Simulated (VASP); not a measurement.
# Settings for SiH₂Cl₂: polarisability of a molecule

SiH₂Cl₂, molecule in box, 5 atoms in the cell. BLYP; PAW potentials Cl, Si, H (PBE set). VASP 6.6.1.

Wanted: along x, y and z of the box within 2 %.

Starting geometry: molecule relaxed first with the same functional.

POSCAR of the starting run:
```
SiH2Cl2
1.0
   12.9800000000      0.0000000000      0.0000000000
    0.0000000000     12.9800000000      0.0000000000
    0.0000000000      0.0000000000     12.9800000000
Cl Si H
2 1 2
Direct
    0.4057118729      0.4749253407      0.6147311174
    0.4242422195      0.5993249450      0.3852688826
    0.4971198860      0.5002435753      0.4866414589
    0.5136946617      0.4006750550      0.4340035201
    0.5942881271      0.5487408132      0.5207793407
```

The series start from field step (eV/A): 0.05; vacuum between images (Å): 10; Cutoff ENCUT (eV): 340; PREC: Accurate; LREAL: .FALSE.. Each series keeps the choices made before it, and each single choice may use up half of a tolerance. Times cover all steps of a run.

## Field step (eV/A)

| Field step (eV/A) | Along x, y and z of the box, largest deviation against the largest value | Time (s) |
|---|---|---|
| 0.3 | 0.39 % | 928 |
| 0.1 | 0.26 % | 984 |
| 0.05 | 0.1 % | 855 |
| 0.02 (reference) | 0 % | 895 |

Chosen: 0.3, the loosest value from which every tighter one stays within half of the tolerance.

## Vacuum between images (Å)

| Vacuum between images (Å) | Along x, y and z of the box, largest deviation against the largest value | Time (s) |
|---|---|---|
| 5 | 16 % | 223 |
| 7 | 6.5 % | 384 |
| 10 | 1.8 % | 928 |
| 13 (reference) | 0 % | 1515 |

Chosen: 13; the next looser run is off by more than half of the tolerance, so convergence isn't shown beyond this value.

## All choices together

| Input | Along x, y and z of the box, largest deviation against the largest value | Time (s) |
|---|---|---|
| program defaults, no LDIPOL (naive) | 100 % | 122 |
| chosen settings | 0.61 % | 1515 |
| reference settings throughout | 0 % | 1560 |

The chosen settings stay within the tolerance of the reference run, but the reference itself isn't shown to be converged in: vacuum between images (Å), Cutoff ENCUT (eV).

Values of the reference run: Along x, y and z of the box: 7.877, 7.94, 9.31 Å³.

## The input

INCAR.step1:
```
SYSTEM = SiH2Cl2
  AGGAC = 1.0
  AGGAX = 1.0
  ALDAC = 0.0
  ALDAX = 1.0
  ALGO = Normal
  DIPOL = 0.5 0.5 0.5
  EDIFF = 1E-7
  EFIELD = -0.3
  ENCUT = 340
  GGA = B5
  IDIPOL = 1
  ISMEAR = 0
  ISYM = 0
  LASPH = .True.
  LCHARG = .False.
  LDIPOL = .True.
  LREAL = .False.
  LWAVE = .False.
  NELM = 120
  PREC = Accurate
  SIGMA = 0.01
```

INCAR.step2, as INCAR.step1 but for:
```
- EFIELD = -0.3
+ EFIELD = 0.3
```

INCAR.step3, as INCAR.step2 but for:
```
- EFIELD = 0.3
- IDIPOL = 1
+ EFIELD = -0.3
+ IDIPOL = 2
```

INCAR.step4, as INCAR.step3 but for:
```
- EFIELD = -0.3
+ EFIELD = 0.3
```

INCAR.step5, as INCAR.step4 but for:
```
- EFIELD = 0.3
- IDIPOL = 2
+ EFIELD = -0.3
+ IDIPOL = 3
```

INCAR.step6, as INCAR.step5 but for:
```
- EFIELD = -0.3
+ EFIELD = 0.3
```

KPOINTS:
```
Automatic mesh
0
Gamma
  1 1 1
  0 0 0
```

POSCAR:
```
SiH2Cl2
1.0
   15.9800000000      0.0000000000      0.0000000000
    0.0000000000     15.9800000000      0.0000000000
    0.0000000000      0.0000000000     15.9800000000
Cl Si H
2 1 2
Direct
    0.4234130232      0.4796327235      0.5931921091
    0.4384645813      0.5806782094      0.4068078909
    0.4976605832      0.5001978478      0.4891493202
    0.5111236990      0.4193217906      0.4463933474
    0.5765869768      0.5395904728      0.5168783381
```

Commands (each step's output is kept before the next begins):
```
cat potpaw_PBE.64/Cl/POTCAR potpaw_PBE.64/Si/POTCAR potpaw_PBE.64/H/POTCAR > POTCAR
cp INCAR.step1 INCAR
mpirun -np 4 vasp_gam > vasp.out
rm WAVECAR CHG
cp INCAR.step2 INCAR
mpirun -np 4 vasp_gam > vasp.out
rm WAVECAR CHG
cp INCAR.step3 INCAR
mpirun -np 4 vasp_gam > vasp.out
rm WAVECAR CHG
cp INCAR.step4 INCAR
mpirun -np 4 vasp_gam > vasp.out
rm WAVECAR CHG
cp INCAR.step5 INCAR
mpirun -np 4 vasp_gam > vasp.out
rm WAVECAR CHG
cp INCAR.step6 INCAR
mpirun -np 4 vasp_gam > vasp.out
```

The chosen input took VASP 6.6.1 1515 s on 4 cores (Intel Xeon Platinum 8259CL @ 2.50GHz (Skylake/Cascade Lake)), a shared host.

## An input that fails: field so weak that the dipole change drowns in the threshold

It runs to its end, but against the unchanged starting input it is off by 83 % in the along x, y and z of the box.

Field step (eV/Å): 0.05 becomes 0.0005.

Changes against the starting input:
```
(step 1)
- EDIFF = 1e-07
- EFIELD = -0.05
+ EDIFF = 0.0001
+ EFIELD = -0.0005
(step 2)
- EDIFF = 1e-07
- EFIELD = 0.05
+ EDIFF = 0.0001
+ EFIELD = 0.0005
(step 3)
- EDIFF = 1e-07
- EFIELD = -0.05
+ EDIFF = 0.0001
+ EFIELD = -0.0005
(step 4)
- EDIFF = 1e-07
- EFIELD = 0.05
+ EDIFF = 0.0001
+ EFIELD = 0.0005
(step 5)
- EDIFF = 1e-07
- EFIELD = -0.05
+ EDIFF = 0.0001
+ EFIELD = -0.0005
(step 6)
- EDIFF = 1e-07
- EFIELD = 0.05
+ EDIFF = 0.0001
+ EFIELD = 0.0005
```
